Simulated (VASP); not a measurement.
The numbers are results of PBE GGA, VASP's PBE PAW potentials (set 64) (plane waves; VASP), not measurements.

A VASP calculation is set up with these files.

POSCAR:
```
MgSe
2.7518330
  0.0000000000   0.9999999954   0.9999999954
  0.9999999954   0.0000000000   0.9999999954
  0.9999999954   0.9999999954   0.0000000000
Mg Se
1 1
Cart
  0.0000000000   0.0000000000   0.0000000000
  0.9999999954   0.9999999954   1.0090848489
```

INCAR:
```
ALGO = Normal
EDIFF = 1E-7
ENCUT = 480
GGA = PE
ISIF = 2
ISMEAR = 0
LASPH = .True.
LCHARG = .False.
LMAXMIX = 4
LREAL = .False.
LWAVE = .False.
NELM = 100
PREC = Accurate
SIGMA = 0.05
SYSTEM = MgSe
```

**KPOINTS**
```
Regular mesh
0
Gamma
8 8 8
0 0 0
```

POTCAR, in this order: Mg Se (PBE.64 set). Program: vasp_std.

Output of the run:

OSZICAR:
```
       N       E                     dE             d eps       ncg     rms          rms(c)
DAV:   1     0.231143765612E+02    0.23114E+02   -0.34764E+03   960   0.754E+02
DAV:   2    -0.689484960643E+01   -0.30009E+02   -0.28546E+02  1272   0.974E+01
DAV:   3    -0.779790929069E+01   -0.90306E+00   -0.90306E+00  1080   0.240E+01
DAV:   4    -0.780123680391E+01   -0.33275E-02   -0.33275E-02  1528   0.168E+00
DAV:   5    -0.780123908871E+01   -0.22848E-05   -0.22848E-05  1128   0.326E-02    0.294E+00
DAV:   6    -0.753421041983E+01    0.26703E+00   -0.57023E-01  1024   0.351E+00    0.186E+00
DAV:   7    -0.749030866046E+01    0.43902E-01   -0.23384E-01  1176   0.240E+00    0.931E-01
DAV:   8    -0.748972935075E+01    0.57931E-03   -0.95681E-03  1040   0.715E-01    0.205E-01
DAV:   9    -0.748969381520E+01    0.35536E-04   -0.12788E-04  1376   0.849E-02    0.124E-01
DAV:  10    -0.748971437646E+01   -0.20561E-04   -0.17351E-04  1144   0.739E-02    0.273E-02
DAV:  11    -0.748970890001E+01    0.54764E-05   -0.23215E-05  1064   0.238E-02    0.102E-02
DAV:  12    -0.748970901373E+01   -0.11372E-06   -0.18270E-06  1360   0.812E-03    0.947E-04
DAV:  13    -0.748970899062E+01    0.23102E-07   -0.20859E-08   672   0.115E-03
   1 F= -.74897090E+01 E0= -.74897090E+01  d E =-.786747E-11
```

### OUTCAR
```
------------------------ aborting loop because EDIFF is reached ----------------------------------------
  FORCE on cell =-STRESS in cart. coord.  units (eV):
  Direction    XX          YY          ZZ          XY          YZ          ZX
  --------------------------------------------------------------------------------------
  Total        0.0060605      0.0060605      0.0204874      0.0000000     -0.0000000      0.0000000
  in kB        0.2329827      0.2329827      0.7875922      0.0000000     -0.0000000      0.0000000
  external PRESSURE =       0.4178526 kB  Pullay stress =       0.0000000 kB
  volume of cell :       41.68
      direct lattice vectors                 reciprocal lattice vectors
     0.000000000  2.751832987  2.751832987    -0.181697073  0.181697073  0.181697073
     2.751832987  0.000000000  2.751832987     0.181697073 -0.181697073  0.181697073
     2.751832987  2.751832987  0.000000000     0.181697073  0.181697073 -0.181697073
 POSITION                                       TOTAL-FORCE (eV/Angst)
 -----------------------------------------------------------------------------------
      0.00000      0.00000      0.00000         0.000000      0.000000      0.051998
      2.75183      2.75183      2.77683         0.000000      0.000000     -0.051998
 -----------------------------------------------------------------------------------
    total drift:                                0.000000      0.000000      0.000001
  FREE ENERGIE OF THE ION-ELECTRON SYSTEM (eV)
  ---------------------------------------------------
  free  energy   TOTEN  =        -7.4897089906 eV

  energy  without entropy=       -7.4897089906  energy(sigma->0) =       -7.48970899
```
(Selected blocks of OUTCAR.)

The compound is MgSe in the rock salt structure. This cell was strained or had an atom moved on purpose.
